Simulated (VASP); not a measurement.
VASP runs on K₃BrO (space group Pm-3m) share one base input (PBEsol GGA, plane waves, VASP's PBE PAW potentials (set 64)) and change the settings named in each case.

### POSCAR
```
K3BrO
1
    5.0672510000     0.0000000000     0.0000000000
    0.0000000000     5.0672510000     0.0000000000
    0.0000000000     0.0000000000     5.0672510000
K Br O
3 1 1
Direct
  0.0000000000   0.0000000000   0.5000000000
  0.5000000000   0.0000000000   0.0000000000
  0.0000000000   0.5000000000   0.0000000000
  0.5000000000   0.5000000000   0.5000000000
  0.0000000000   0.0000000000   0.0000000000
```

KPOINTS:
```
Automatic
0
gamma
 4 4 4
0 0 0
```

INCAR:
```
! general
SYSTEM  = K3BrO
PREC    = Accurate
ENCUT   = 400   ! plane-wave cut-off (eV)
LREAL   = .FALSE.   ! projection in real space or not
LASPH   = .TRUE.

! electronic loop
EDIFF   = 1E-6   ! SCF stop (eV)
NELM    = 100   ! most electronic steps
ALGO    = Normal
LMAXMIX = 4

! smearing
ISMEAR  = 0
SIGMA   = 0.01   ! width (eV)

! functional
GGA     = PS   ! PBEsol

! ions
ISIF    = 2

! output
LWAVE   = .FALSE.
LCHARG  = .FALSE.
```

POTCAR, in this order: K_sv Br O (PBE.64 set). Program: vasp_std.

```
change                                                                                                                                                  E(σ→0) (eV/atom)  pressure (GPa)  gap on the mesh (eV)
------------------------------------------------------------------------------------------------------------------------------------------------------  ----------------  --------------  --------------------
base run                                                                                                                                                         -3.4279            0.78                  0.97
GGA removed, POTCAR K_sv Br O (LDA.64 set)                                                                                                                       -3.6701               …                     …
GGA_COMPAT = .FALSE., LNONCOLLINEAR = .TRUE., LSORBIT = .TRUE., MAGMOM = 0.0 0.0 0.0 0.0 0.0 0.0 0.0 0.0 0.0 0.0 0.0 0.0 0.0 0.0 0.0, program vasp_ncl           -3.4354            0.79                     …
KPOINTS 6×6×6 Γ-centred mesh                                                                                                                                     -3.4282            0.79                  0.97
```

Q: Fill in the missing entries.

A: 
- GGA removed, POTCAR K_sv Br O (LDA.64 set), pressure (GPa): -0.99
- GGA removed, POTCAR K_sv Br O (LDA.64 set), gap on the mesh (eV): 0.82
- GGA_COMPAT = .FALSE., LNONCOLLINEAR = .TRUE., LSORBIT = .TRUE., MAGMOM = 0.0 0.0 0.0 0.0 0.0 0.0 0.0 0.0 0.0 0.0 0.0 0.0 0.0 0.0 0.0, program vasp_ncl, gap on the mesh (eV): 0.96

Energies of different potentials or functionals have different zeros.  At 400 eV the pressure can carry a Pulay error.

Left out are runs that ran out of time, are held back, or changed the cell or the kind of run, fixed moments of cells without a moment, rows past the twelfth, gaps on odd meshes, pressures of charged cells and columns that move by less than the noise.

The structure comes from a computed database's K3BrO entry (Pm-3m); how it stands against other phases isn't given here. The cell was not relaxed at this level, its lattice was scaled by up to 2.5 %.
